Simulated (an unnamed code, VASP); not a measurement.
# Cross-check of Hf3N2Cl2 between VASP and the unnamed code

Wanted: the spread between two codes on one cell, functional and k mesh. Of the first pair: The structure shown is the start of the unnamed-code relaxation below; VASP solves that cell, so the two are compared at the walk's first step.

Program: the unnamed code. Level of theory: plane waves, with VASP 6.6.1 beside it; PBEsol. Results are calculated unless marked as measured.

**1. Starting point**

The cell holds 7 atoms: 2 Cl, 3 Hf and 2 N. Its edges and angles: a = 3.250 Å, b = 3.250 Å, c = 23.200 Å, α = 90.0°, β = 90.0°, γ = 120.0°. It derives from Hf3N2. Kind MXene sheet; termination Cl; lattice typed, then relaxed in the plane. Vacuum lies along c.

**2. The unnamed code: relaxation, PBEsol**

The unnamed code runs on its default PAW (the set named soft_2) files.

The two programs are compared at the cell with which this relaxation starts, whose forces are those of its first step.

The input, input.yaml:

```yaml
crystal:
  lattice:
    - [3.25, 0.0, 0.0]
    - [-1.625, 2.8145825623, 0.0]
    - [0.0, 0.0, 23.2]
  atoms:
    - { symbol: Cl, position: [0.666666667, 0.333333333, 0.676724138] }
    - { symbol: Hf, position: [0.333333333, 0.666666667, 0.603448276] }
    - { symbol: "N", position: [0.0, 0.0, 0.551724138] }
    - { symbol: Hf, position: [0.666666667, 0.333333333, 0.5] }
    - { symbol: "N", position: [0.333333333, 0.666666667, 0.448275862] }
    - { symbol: Hf, position: [0.0, 0.0, 0.396551724] }
    - { symbol: Cl, position: [0.666666667, 0.333333333, 0.323275862] }
kpoints:
  mp_grid: { grid: [12, 12, 1] }
scf:
  occupations: { method: fermi_dirac, width: 0.05 }
  n_extra_bands: 8
hamiltonian:
  xc: pbesol
  pseudopotentials: { kind: paw }
output:
  forces: true
  write_potential: true
  volumetric_format: []
relax:
  f_tol: 0.03
  max_steps: 45
  cell: { fix: [c, alpha, beta] }
```

The run is started by

```sh
$ dft run input.yaml --threads 4 --pin off --max-ram 12288MiB --backend cpu --events-out ev --progress --plain --runs-dir out
```

Numbers of over 12 decimals in the logs are rounded to 6 here.

Output:

```text
scf.n_extra_bands = 8 over 51 filled bands (N_el = 102.0): the run solves 59 bands
Engine: dft, aarch64-unknown-linux-gnu
Pseudopotentials: kind: paw
Pseudopotential: Cl, paw, valence charge 7, recommended cutoff 420 eV (normal), Cl.paw
Pseudopotential: Hf, paw, valence charge 26, recommended cutoff 420 eV (normal), Hf.paw
Pseudopotential: N, paw, valence charge 5, recommended cutoff 420 eV (normal), N.paw
Functional definition: PBEsol
  exchange = pbesol_x
  correlation = pbesol_c
Crystal: 7 atoms, lattice volume = 212.220 Å³
Basis set: ecut = 420 eV, 4229 PW (Γ), exchange–correlation on 48×48×320 points (8 copies of the dense FFT grid, shifted against one another)
Bands: 59, of which v1, the nominal top of the filled ones, is band 51 counted from 1 (50 counted from 0)
Symmetry: 12 space group operations
Space group: P-3m1 (ITA 164), of the structure as read, at distance tolerance 6.0e-5 Å
k-points: 19 of 144
Non-local potential: Cl, projectors of the file, l = 0: 2, l = 1: 2, l = 2: 2
Non-local potential: Hf, projectors of the file, l = 0: 3, l = 1: 2, l = 2: 2, l = 3: 3
Non-local potential: N, projectors of the file, l = 0: 2, l = 1: 2, l = 2: 1
PAW form: soft (Blöchl's): semilocal exchange-correlation on the pseudo side does not see the compensation charge
PAW frozen core: Cl, regenerated for the run's functional, and the local potential with it (the file was generated under x = pbe(κ = 0.804, μ = 0.219515), c = pbe(β = 0.066725))
PAW frozen core: Hf, regenerated for the run's functional, and the local potential with it (the file was generated under x = pbe(κ = 0.804, μ = 0.219515), c = pbe(β = 0.066725))
PAW frozen core: N, regenerated for the run's functional, and the local potential with it (the file was generated under x = pbe(κ = 0.804, μ = 0.219515), c = pbe(β = 0.066725))
PAW one-centre angular grid: Cl, 110 points (default); XC on 64 Gauss nodes
PAW one-centre angular grid: Hf, 590 points (default); XC on 64 Gauss nodes
PAW one-centre angular grid: N, 110 points (default); XC on 64 Gauss nodes
Initial density: superposition of atomic densities (neutral atoms: chi_scale 0, normalization atom), corrected by the library's trained network
Initial wavefunctions: pseudopotential atomic-orbital guess
Functional: x = pbesol(κ = 0.804, μ = 0.123457), c = pbesol(β = 0.046)
SCF iter   1: F=—  HF=-49684.404576 eV  |F-HF|=—  |Δ(HF+E_count)|=         —  Δρ=4.71e-3  dr2=1.63e-1  ethr=1.77e-3  ⟨swp⟩=8.2  Hψ=5018  notcnv=0  defer=4
preconditioner: auto → LDOS  [metal: Δε(μ)=0.087 eV  Ē_g=16.962 eV  σ=0.050 eV  W_gap=0.37  n_scr=58 (ndim 8)  ℏωp=25.0 eV  f_vac=0.536  D(μ)=1.98/eV (n_scr^D=8)  β→1.0]
SCF iter   2: F=—  HF=-49684.397721 eV  |F-HF|=—  |Δ(HF+E_count)|=   6.85e-3  Δρ=3.11e-3  dr2=4.85e-2  ethr=1.60e-4  ⟨swp⟩=3.8  Hψ=2338  notcnv=0  defer=29
SCF iter   3: F=—  HF=-49684.387048 eV  |F-HF|=—  |Δ(HF+E_count)|=   1.07e-2  Δρ=8.22e-4  dr2=2.31e-3  ethr=4.75e-5  ⟨swp⟩=2.5  Hψ=1989  notcnv=0  defer=29
SCF iter   4: F=—  HF=-49684.386117 eV  |F-HF|=—  |Δ(HF+E_count)|=   9.31e-4  Δρ=1.86e-4  dr2=5.22e-5  ethr=2.27e-6  ⟨swp⟩=3.2  Hψ=2310  notcnv=0  defer=29
SCF iter   5: F=—  HF=-49684.385967 eV  |F-HF|=—  |Δ(HF+E_count)|=   1.50e-4  Δρ=7.14e-5  dr2=9.91e-6  ethr=5.11e-8  ⟨swp⟩=2.8  Hψ=2528  notcnv=0  defer=29
SCF iter   6: F=—  HF=-49684.385965 eV  |F-HF|=—  |Δ(HF+E_count)|=   2.35e-6  Δρ=2.17e-5  dr2=6.78e-7  ethr=9.71e-9  ⟨swp⟩=2.2  Hψ=2060  notcnv=0  defer=29
SCF iter   7: F=-49684.385966 eV  HF=-49684.385965 eV  |F-HF|=1.74e-7  |Δ(HF+E_count)|=   8.29e-7  Δρ=6.75e-6  dr2=5.65e-8  ethr=9.80e-11  ⟨swp⟩=13.1  Hψ=11871  notcnv=0
SCF 1 converged in 7 iterations: F = -49684.385966 eV  dr2 = 5.65e-8
  greatest PAW one-centre occupation: 0.998 electrons in one spin orbital (limit 2), on the Hf atom at site 3 (counted from 0), in its partial waves of l = 3
relax step   1: F+E_penalty+E_count = -49684.38596563 eV  Δ(F+E_penalty+E_count) = +0.000e0 eV  max|allowed force component| = 8.050e-1 eV/Å  Δτ_max = 0.0000 Å  P = +3.219 GPa  Ω = 212.220 Å³  fix = [c, alpha, beta]  reactions: c +5.266 GPa  (7 SCF iters, dr2 threshold 1.00e-7 eV, accepted)
Crystal: 7 atoms, lattice volume = 211.673 Å³
Initial density: handed on by an earlier stage of this run
Initial wavefunctions: those handed on with the density
iter 1 solved again at ethr=7.88e-4 eV; its pass at ethr=3.10e-3 eV (dr2=8.03e-1 eV) is discarded
SCF iter   1: F=—  HF=-49684.643170 eV  |F-HF|=—  |Δ(HF+E_count)|=         —  Δρ=9.99e-3  dr2=8.13e-1  ethr=7.88e-4  ⟨swp⟩=2.3  Hψ=5478  notcnv=0
preconditioner: auto → LDOS  [metal: Δε(μ)=0.112 eV  Ē_g=16.828 eV  σ=0.050 eV  W_gap=0.47  n_scr=58 (ndim 8)  ℏωp=25.0 eV  f_vac=0.518  D(μ)=2.41/eV (n_scr^D=10)  β→1.0]
[...]
preconditioner: auto → LDOS  [insulator: Δε(μ)=0.232 eV  Ē_g=16.891 eV  σ=0.050 eV  W_gap=0.60  n_scr=58 (ndim 8)  ℏωp=25.0 eV  f_vac=0.522  D(μ)=1.92/eV (n_scr^D=8)  ε∞_Penn≈3.2  β→1.0]
SCF iter   2: F=—  HF=-49684.549328 eV  |F-HF|=—  |Δ(HF+E_count)|=   1.19e-4  Δρ=6.82e-6  dr2=7.39e-8  ethr=4.44e-11  ⟨swp⟩=5.0  Hψ=4291  notcnv=0
SCF iter   3: F=—  HF=-49684.549328 eV  |F-HF|=—  |Δ(HF+E_count)|=   3.28e-8  Δρ=1.64e-6  dr2=5.96e-9  ethr=4.44e-11  ⟨swp⟩=2.1  Hψ=2106  notcnv=0
SCF iter   4: F=—  HF=-49684.549328 eV  |F-HF|=—  |Δ(HF+E_count)|=   3.71e-9  Δρ=4.65e-7  dr2=3.34e-10  ethr=5.85e-12  ⟨swp⟩=2.3  Hψ=2113  notcnv=0
SCF iter   5: F=-49684.549328 eV  HF=-49684.549328 eV  |F-HF|=5.82e-11  |Δ(HF+E_count)|=  8.73e-11  Δρ=1.87e-7  dr2=5.74e-11  ethr=1.00e-12  ⟨swp⟩=12.8  Hψ=8880  notcnv=0
SCF 7 converged in 5 iterations: F = -49684.549328 eV  dr2 = 5.74e-11
relax step   7: F+E_penalty+E_count = -49684.54932835 eV  Δ(F+E_penalty+E_count) = +5.520e-4 eV  max|allowed force component| = 6.322e-4 eV/Å  Δτ_max = 0.0000 Å  P = -0.002 GPa  Ω = 211.471 Å³  fix = [c, alpha, beta]  reactions: c -0.007 GPa  stress off target by 1.81e-5 GPa on what of the cell is left free  SCF on the basis re-selected at this cell (its energy is not comparable with the rows above)  (5 SCF iters)
basis re-selected at this cell: Δ(F+E_penalty+E_count) = +5.520e-4 eV, ΔP = -0.009 GPa vs the last step (what re-selecting the basis moved, of the pressure what is left beyond the Pulay correction that the steps carried, after the strain that the cell walked since its last selection, with what the two solves' SCF thresholds leave and, on support functions, any second-order correction that the steps lacked; it is no m [...]
WARN: The output density's exchange-correlation potential varies sharply where the density is thin. Do not read a vacuum level from v_tot or v_xc, or from such a field of the output density. On a cell that repeats whose density bears no net charge and no dipole along the vacuum's axis use v_es (v_loc + v_h of the components); under efield.dipole_correction with no amplitude use v_es + v_field, which holds any externa [...]
SCF converged after 5 iterations
Free energy (F): -49684.549328 eV
Harris-Foulkes:  -49684.549328 eV  (|F-HF|=5.82e-11)
Internal energy: -49684.532735 eV  (E = F + TS)
E sigma→0 (E₀):  -49684.541032 eV
Entropy (-TS):   -0.016593 eV (-2.370 meV/atom)
Fermi energy:    7.217123 eV
--- Per-component energies (eV) ---
  E_band       = -1039.044010
  E_kinetic    = 1864.231487
  E_local      = -176886.388875  (includes V_loc(G=0)·N_el)
  E_nonlocal   = -3566.475798
  E_hartree    = 87258.930106
  E_xc         = -1228.499928
  E_vxc        = -1199.190510  (∫ρ·V_xc dr)
  E_paw        = -21948.565975  (= ΣΔE_a)
  E_vpaw       = 4230.919585  (= ΣTr[D̂ρ^β])
  E_aug_tail   = 0.000372  (compensation charges beyond the density's cutoff)
  E_ewald      = 64818.269540
  E_core_change = 3.966337  (= ΣΔE_core)
  E_smearing   = -0.016593  (= −TS)
  E_closure    = -0.000000  (closes the sum)
  Σ components = -49684.549328   (vs F -49684.549328, Δ=0.00e0)
--- Forces (eV/Å), atoms counted from 1 ---
  atom   1  Cl    -0.00000000    -0.00000000    -0.00063223
  atom   2  Hf     0.00000000     0.00000000    -0.00051187
  atom   3  N      0.00000000    -0.00000000     0.00009323
  atom   4  Hf     0.00000000    -0.00000000     0.00000000
  atom   5  N     -0.00000000     0.00000000    -0.00009323
  atom   6  Hf    -0.00000000    -0.00000000     0.00051187
  atom   7  Cl     0.00000000     0.00000000     0.00063223
  max |Σ_I F_I| component: 9.25e-18 eV/Å
--- Stress (GPa, compression-positive) ---
       -0.000018       0.000000      -0.000000
        0.000000      -0.000018      -0.000000
       -0.000000      -0.000000      -0.006542
  P = ⅓ Tr σ = -0.0022 GPa (-0.022 kbar)
--- Band table (eV; the first three rows and the last of 19) ---
  k-point 0: bands = [... 47 lower, 3.3501, 3.3501, 6.7196, 6.7196, 6.7989, 7.4909, 7.9581, 8.0793, ... 4 higher]
  k-point 1: bands = [... 47 lower, 2.8865, 3.2126, 6.2975, 6.8998, 6.9077, 7.5602, 7.7581, 8.2105, ... 4 higher]
  k-point 2: bands = [... 47 lower, 2.5651, 2.9339, 5.5418, 7.0092, 7.3077, 7.4252, 7.9098, 8.5764, ... 4 higher]
  k-point 18: bands = [... 47 lower, 1.6309, 1.6309, 7.2432, 7.3942, 7.3942, 8.0526, 8.6732, 8.6732, ... 4 higher]
--- Relaxed structure (6 steps of the walk, 6 accepted, 1 SCFs on fresh bases) ---
  F+E_penalty+E_count = -49684.54932835 eV   max|allowed force component| = 6.322e-4 eV/Å   (the final SCF, on the basis selected at the relaxed cell)
  cell:  # Å, volume = 211.4705 Å³
    - [3.244260, 0.0, 0]
    - [-1.622130, 2.809611, 0]
    - [0, 0, 23.2]
  atoms:
    - { symbol: Cl, position: [0.666667, 0.333333, 0.684059] }
    - { symbol: Hf, position: [0.333333, 0.666667, 0.607070] }
    - { symbol: N, position: [1.2084060123489913e-17, -2.907726968487035e-17, 0.555341] }
    - { symbol: Hf, position: [0.666667, 0.333333, 0.5] }
    - { symbol: N, position: [0.333333, 0.666667, 0.444659] }
    - { symbol: Hf, position: [1.2084060123489913e-17, -2.907726968487035e-17, 0.392930] }
    - { symbol: Cl, position: [0.666667, 0.333333, 0.315941] }
```

It took 25 s on 4 threads of Arm Neoverse V1, shared host; peak memory 0.73 GiB.

**3. VASP: single point, PBEsol, start cell, pair 1**

The same cell, functional, mesh and smearing now go to VASP, with its own data sets.

Lines of VASP's logs that name or quote its potential files are left out.

The input, INCAR:

```
SYSTEM = Hf3N2Cl2
PREC = Accurate
ENCUT = 520
EDIFF = 1E-06
NELM = 120
ISMEAR = -1
SIGMA = 0.05
LREAL = .FALSE.
ALGO = Normal
GGA = PS
NBANDS = 34
LASPH = .TRUE.
LORBIT = 11
LWAVE = .FALSE.
LCHARG = .FALSE.
ISIF = 2
GGA_COMPAT = .FALSE.
KPAR = 2
```

The input, POSCAR:

```
Hf3N2Cl2
1.0
    3.2500000000      0.0000000000      0.0000000000
   -1.6250000000      2.8145830000      0.0000000000
    0.0000000000      0.0000000000     23.2000000000
Cl Hf N
2 3 2
Direct
    0.6666666075      0.3333332149      0.6767241379
    0.6666666075      0.3333332149      0.3232758621
    0.3333332149      0.6666664298      0.6034482759
    0.6666666075      0.3333332149      0.5000000000
    0.0000000000      0.0000000000      0.3965517241
    0.0000000000      0.0000000000      0.5517241379
    0.3333332149      0.6666664298      0.4482758621
```

The input, KPOINTS:

```
Automatic mesh
0
Gamma
12 12 1
0 0 0
```

PAW data sets: Cl, Hf_pv and N (PBE family, release 64).

The run is started by

```sh
$ mpirun -np 2 vasp_std
```

Output:

```text
[banner, memory and clock lines left out]
running    2 mpi-ranks, on    1 nodes
 distrk:  each k-point on    1 cores,    2 groups
 distr:  one band on    1 cores,    1 groups

 POSCAR found type information on POSCAR ClHfN
 POSCAR found :  3 types and       7 ions
|                                                                             |
|               ----> ADVICE to this user running VASP <----                  |
|                                                                             |
|     You enforced a specific xc type in the INCAR file but a different       |
|     [... a line on the potential file left out ...]
|     I HOPE YOU KNOW WHAT YOU ARE DOING!                                     |
|                                                                             |

 LDA part: xc-table for (Slater+PW92), standard interpolation
 POSCAR, INCAR and KPOINTS ok, starting setup
 FFT: planning ... GRIDC
 FFT: planning ... GRID_SOFT
 FFT: planning ... GRID
 WAVECAR not read
 entering main loop
       N       E                     dE             d eps       ncg     rms          rms(c)
DAV:   1     0.388499117071E+03    0.38850E+03   -0.28476E+04  1492   0.139E+03
DAV:   2    -0.350588574080E+02   -0.42356E+03   -0.41574E+03  1646   0.348E+02
DAV:   3    -0.715301869945E+02   -0.36471E+02   -0.36093E+02  1606   0.891E+01
DAV:   4    -0.726529726027E+02   -0.11228E+01   -0.11173E+01  1712   0.170E+01
DAV:   5    -0.726885034599E+02   -0.35531E-01   -0.35501E-01  1664   0.283E+00    0.924E+01
DAV:   6    -0.650651793195E+02    0.76233E+01   -0.45241E+01  1588   0.295E+01    0.644E+01
DAV:   7    -0.655749453453E+02   -0.50977E+00   -0.13209E+01  1578   0.171E+01    0.839E+00
DAV:   8    -0.648247994487E+02    0.75015E+00   -0.91091E+00  1562   0.127E+01    0.386E+00
DAV:   9    -0.648104760528E+02    0.14323E-01   -0.77104E-01  1568   0.430E+00    0.236E+00
DAV:  10    -0.648093464298E+02    0.11296E-02   -0.72231E-02  1736   0.140E+00    0.113E+00
DAV:  11    -0.648100592329E+02   -0.71280E-03   -0.66701E-03  1656   0.486E-01    0.647E-01
DAV:  12    -0.648095584791E+02    0.50075E-03   -0.48175E-03  1640   0.402E-01    0.246E-01
DAV:  13    -0.648098613664E+02   -0.30289E-03   -0.67005E-04  1624   0.134E-01    0.858E-02
DAV:  14    -0.648101181347E+02   -0.25677E-03   -0.16829E-04  1656   0.603E-02    0.320E-02
[...]
DAV:  18    -0.648106548625E+02   -0.20438E-04   -0.22174E-06  1336   0.648E-03    0.573E-03
DAV:  19    -0.648106660042E+02   -0.11142E-04   -0.43299E-07  1128   0.250E-03    0.331E-03
DAV:  20    -0.648106740738E+02   -0.80697E-05   -0.50267E-07   998   0.184E-03    0.810E-04
DAV:  21    -0.648106781098E+02   -0.40360E-05   -0.42537E-07  1112   0.150E-03    0.968E-04
DAV:  22    -0.648106795284E+02   -0.14186E-05   -0.19430E-07  1110   0.861E-04    0.609E-04
DAV:  23    -0.648106812495E+02   -0.17211E-05   -0.57704E-08  1066   0.528E-04    0.514E-04
DAV:  24    -0.648106825553E+02   -0.13057E-05   -0.34509E-08  1058   0.583E-04    0.627E-04
DAV:  25    -0.648106832388E+02   -0.68356E-06   -0.15529E-08   960   0.377E-04
   1 F= -.64810683E+02 E0= -.64801809E+02  d E =-.177482E-01
```

Parts of OUTCAR (step 3):

```text
ion  position               nearest neighbor table
   1  0.667  0.333  0.677-   3 2.53   3 2.53   3 2.53
   2  0.667  0.333  0.323-   5 2.53   5 2.53   5 2.53
   3  0.333  0.667  0.603-   6 2.23   6 2.23   6 2.23   1 2.53   1 2.53   1 2.53   4 3.05   4 3.05
                             4 3.05
   4  0.667  0.333  0.500-   7 2.23   6 2.23   7 2.23   6 2.23   7 2.23   6 2.23   3 3.05   5 3.05
                             5 3.05   3 3.05   3 3.05   5 3.05
   5  0.000  0.000  0.397-   7 2.23   7 2.23   7 2.23   2 2.53   2 2.53   2 2.53   4 3.05   4 3.05
                             4 3.05
   6  0.000  0.000  0.552-   3 2.23   4 2.23   4 2.23   3 2.23   3 2.23   4 2.23
   7  0.333  0.667  0.448-   5 2.23   4 2.23   4 2.23   5 2.23   5 2.23   4 2.23

  LATTYP: Found a hexagonal cell.
 ALAT       =     3.2500000000
 C/A-ratio  =     7.1384615385

 Subroutine GETGRP returns: Found 12 space group operations
 (whereof  6 operations were pure point group operations)

The static configuration has the point symmetry C_3v.
 The point group associated with its full space group is D_3d.

 Found     19 irreducible k-points:

   k-points           NKPTS =     19   k-points in BZ     NKDIM =     19   number of bands    NBANDS=     34

   dimension x,y,z NGX =    24 NGY =   24 NGZ =  180
   dimension x,y,z NGXF=    48 NGYF=   48 NGZF=  360

   ENCUT  =  520.0 eV  38.22 Ry    6.18 a.u.   6.04  6.04 43.14*2*pi/ulx,y,z

   NELECT =      54.0000    total number of electrons

 k-points in reciprocal lattice and weights: Automatic mesh
   0.00000000  0.00000000  0.00000000       0.007
   0.08333333  0.00000000  0.00000000       0.042
   0.16666667  0.00000000  0.00000000       0.042
   0.25000000  0.00000000  0.00000000       0.042
   0.33333333  0.00000000  0.00000000       0.042
   0.41666667  0.00000000  0.00000000       0.042
   0.50000000  0.00000000  0.00000000       0.021
   0.08333333  0.08333333  0.00000000       0.042
   0.16666667  0.08333333  0.00000000       0.083
[...]
0.33333333  0.25000000  0.00000000       0.083
   0.33333333  0.33333333  0.00000000       0.014

 average (electrostatic) potential at core
       1 -96.5010       2 -96.5010       3 -40.8092       4 -40.4422       5 -40.8092
       6 -68.0525       7 -68.0525

 E-fermi :   2.0920

 k-point     1 :       0.0000    0.0000    0.0000
  band No.  band energies     occupation
    ...
     24      -1.9704      2.00000
     25      -1.9704      2.00000
     26       1.4059      2.00000
     27       1.4059      2.00000
     28       1.9896      1.77140
     29       2.1672      0.36326
     30       2.8372      0.00000
     31       2.8372      0.00000
     32       2.9436      0.00000
     33       4.1841      0.00000
    ...

 k-point     2 :       0.0833    0.0000    0.0000
  band No.  band energies     occupation
    ...
     24      -2.4198      2.00000
     25      -2.1152      2.00000
     26       1.0308      2.00000
     27       1.6081      1.99987
     28       2.0290      1.55757
     29       2.3938      0.00476
     30       2.4935      0.00065
     31       2.9970      0.00000
     32       3.5791      0.00000
     33       3.9498      0.00000
    ...

 k-point     3 :       0.1667    0.0000    0.0000
  band No.  band energies     occupation
    ...
     24      -2.5568      2.00000
     25      -2.3982      2.00000
     26       0.3154      2.00000
     27       1.8700      1.97664
     28       2.1462      0.50504
     29       2.3324      0.01618
     30       2.8165      0.00000
     31       3.4180      0.00000
     32       4.0597      0.00000
     33       4.4411      0.00000
    ...

  Total        2.0585265      2.0585271      6.1370277      0.0000000      0.0000000      0.0000000
  in kB       15.5410955     15.5411003     46.3322362      0.0000000      0.0000000      0.0000000
  external PRESSURE =      25.8048107 kB  Pullay stress =       0.0000000 kB

  energy-cutoff  :      520.00
  volume of cell :      212.22
      direct lattice vectors                 reciprocal lattice vectors
     3.250000000  0.000000000  0.000000000     0.307692308  0.177646209  0.000000000
    -1.625000000  2.814583000  0.000000000     0.000000000  0.355292418  0.000000000
     0.000000000  0.000000000 23.200000000     0.000000000  0.000000000  0.043103448

 POSITION                                       TOTAL-FORCE (eV/Angst)
 -----------------------------------------------------------------------------------
      1.62500      0.93819     15.70000        -0.000000     -0.000000      0.751170
      1.62500      0.93819      7.50000         0.000000     -0.000000     -0.751170
      0.00000      1.87639     14.00000        -0.000000     -0.000000     -0.348132
      1.62500      0.93819     11.60000        -0.000000      0.000000      0.000000
      0.00000      0.00000      9.20000        -0.000000      0.000000      0.348132
      0.00000      0.00000     12.80000         0.000000     -0.000000      0.713255
      0.00000      1.87639     10.40000        -0.000000      0.000000     -0.713255
 -----------------------------------------------------------------------------------
    total drift:                               -0.000000      0.001168      0.000093

  FREE ENERGIE OF THE ION-ELECTRON SYSTEM (eV)
  ---------------------------------------------------
  free  energy   TOTEN  =       -64.8106832388 eV

  energy  without entropy=      -64.7929350498  energy(sigma->0) =      -64.80180914

 total charge
# of ion       s       p       d       tot
------------------------------------------
    1        1.592   3.544   0.000   5.136
    2        1.592   3.544   0.000   5.136
    3        0.284   6.513   1.862   8.659
    4        0.300   6.620   1.862   8.783
    5        0.284   6.513   1.862   8.659
    6        1.228   2.510   0.000   3.739
    7        1.228   2.510   0.000   3.739
--------------------------------------------------
tot          6.508  31.755   5.586  43.849

[... 3 further parts left out ...]
```

[end of part 1 of 2]

[Lines on the potential files, build, host, timing and source positions are cut from VASP's logs without a mark.]

[Logs are printed without paths, hosts, clocks, repeated set-up lines and the standing remarks that a program may print on its own settings, such as how far it seeks lower states.]

[Hosts, paths, dates, database ids (printed as entryN), source tags and the programs' standing remarks are cut or masked in the printed files.]

[VASP runs that did not converge can be left out without a line of their own.]
